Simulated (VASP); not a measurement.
Input:

```
CELL_PARAMETERS angstrom
      2.92448    -2.47321     0.00000
      2.92448     2.47321     0.00000
      0.00000     0.00000     5.15743
ATOMIC_POSITIONS crystal
  H  0.93892 0.06108 0.17540
  H  0.06108 0.93892 0.67540
  Cl 0.75528 0.24472 0.99460
  Cl 0.24472 0.75528 0.49460
```

Calculation: r2SCAN meta-GGA, VASP's PBE PAW potentials (set 64) (plane waves; VASP). Run with 400 eV cut-off, 7×7×5 Γ-centred mesh, tetrahedra with Blöchl corrections, potentials H Cl.

### Question
Give the energies of bands 3 to 11 at the high-symmetry points, in eV from the valence-band maximum.

### Answer

```tsv
band	Γ	Y	F0	Z	B0	T	S	R
3	-5.00	-4.65	-4.71	-4.38	-4.57	-4.54	-4.86	-4.74
4	-4.03	-4.53	-4.44	-4.38	-4.57	-4.54	-4.12	-4.74
5	-0.61	-1.93	-1.89	-0.89	-1.28	-1.32	-1.49	-1.01
6	-0.42	-0.93	-0.99	-0.89	-1.28	-1.32	-1.21	-1.01
7	-0.41	-0.77	-0.80	-0.21	-1.05	-1.11	-0.47	-0.30
8	0.00	-0.57	-0.55	-0.21	-1.05	-1.11	-0.43	-0.30
9	6.49	6.96	7.11	8.68	8.23	8.33	8.52	7.61
10	7.92	7.14	7.32	8.68	8.23	8.33	8.82	7.61
11	8.55	8.53	8.66	9.73	10.54	10.43	10.63	10.42
```

The gap is direct, 6.49 eV, from the valence maximum at Γ to the conduction minimum at Γ.

The structure comes from a measured HCl entry (Cmc2_1) of the Crystallography Open Database, whose conditions weren't checked. It was relaxed first, which changed the volume by -6 %.
